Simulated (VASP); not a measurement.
A convergence study with VASP on FePt (L1_0): one setting is varied, all else stays as given below, so the limit is that of these other settings.

```xyz
2
Lattice="2.7200 0.0000 0.0000 0.0000 2.7200 0.0000 0.0000 0.0000 3.7100" Properties=species:S:1:pos:R:3 pbc="T T T"
Fe     0.0000     0.0000     0.0000
Pt     1.3600     1.3600     1.8550
```
Starting moments (μB, in the order of the record's atoms Fe Pt): 3.0 0.0.

All values below come from PBE GGA, VASP's PBE PAW potentials (set 64) (plane waves; VASP). The tightest run used: 550 eV cut-off, 23×23×17 Γ-centred mesh, tetrahedra with Blöchl corrections, potentials Fe Pt.

Q: The settings run are 3×3×2 mesh; 4×4×3 mesh; 5×5×4 mesh; 6×6×4 mesh; 7×7×5 mesh; 8×8×6 mesh; 9×9×7 mesh; 10×10×7 mesh; 11×11×8 mesh; 12×12×9 mesh; 13×13×10 mesh; 14×14×10 mesh; 15×15×11 mesh; 16×16×12 mesh; 17×17×12 mesh; 18×18×13 mesh; 19×19×14 mesh; 20×20×15 mesh; 21×21×15 mesh; 22×22×16 mesh; 23×23×17 mesh. From which on does the energy per atom stay within 0.001 eV/atom of the tightest run?

A: From 13×13×10 mesh on: it is off by 0.0001 there and by no more than 0.001 in any finer run, while 12×12×9 mesh is off by 0.0012.
| setting | E (eV/atom) | pressure (GPa) | moment (μB) | irreducible k-points | difference judged (eV/atom) |
|---|---|---|---|---|---|
| 3×3×2 mesh | -7.3976 | 5.34 | 3.190 | 6 | 0.0011 |
| 4×4×3 mesh | -7.4287 | 2.25 | 2.953 | 12 | 0.0300 |
| 5×5×4 mesh | -7.3687 | 5.12 | 3.295 | 18 | 0.0300 |
| 6×6×4 mesh | -7.4112 | 2.47 | 3.094 | 30 | 0.0125 |
| 7×7×5 mesh | -7.3874 | 4.22 | 3.222 | 30 | 0.0113 |
| 8×8×6 mesh | -7.4019 | 3.62 | 3.208 | 60 | 0.0032 |
| 9×9×7 mesh | -7.3960 | 3.96 | 3.220 | 60 | 0.0027 |
| 10×10×7 mesh | -7.3990 | 3.99 | 3.236 | 84 | 0.0004 |
| 11×11×8 mesh | -7.3985 | 3.93 | 3.234 | 105 | 0.0002 |
| 12×12×9 mesh | -7.3975 | 4.05 | 3.244 | 140 | 0.0012 |
| 13×13×10 mesh | -7.3988 | 4.00 | 3.248 | 168 | 0.0001 |
| 14×14×10 mesh | -7.3981 | 4.07 | 3.251 | 216 | 0.0006 |
| 15×15×11 mesh | -7.3988 | 4.05 | 3.253 | 216 | 0.0001 |
| 16×16×12 mesh | -7.3985 | 4.08 | 3.258 | 315 | 0.0001 |
| 17×17×12 mesh | -7.3986 | 4.08 | 3.258 | 315 | 0.0001 |
| 18×18×13 mesh | -7.3986 | 4.09 | 3.258 | 385 | 0.0000 |
| 19×19×14 mesh | -7.3987 | 4.11 | 3.262 | 440 | 0.0000 |
| 20×20×15 mesh | -7.3987 | 4.10 | 3.262 | 528 | 0.0000 |
| 21×21×15 mesh | -7.3986 | 4.11 | 3.262 | 528 | 0.0001 |
| 22×22×16 mesh | -7.3987 | 4.11 | 3.264 | 702 | 0.0001 |
| 23×23×17 mesh | -7.3987 | 4.11 | 3.264 | 702 | 0.0000 |

The compound is FePt in the L1_0 structure. The cell was not relaxed at this level.
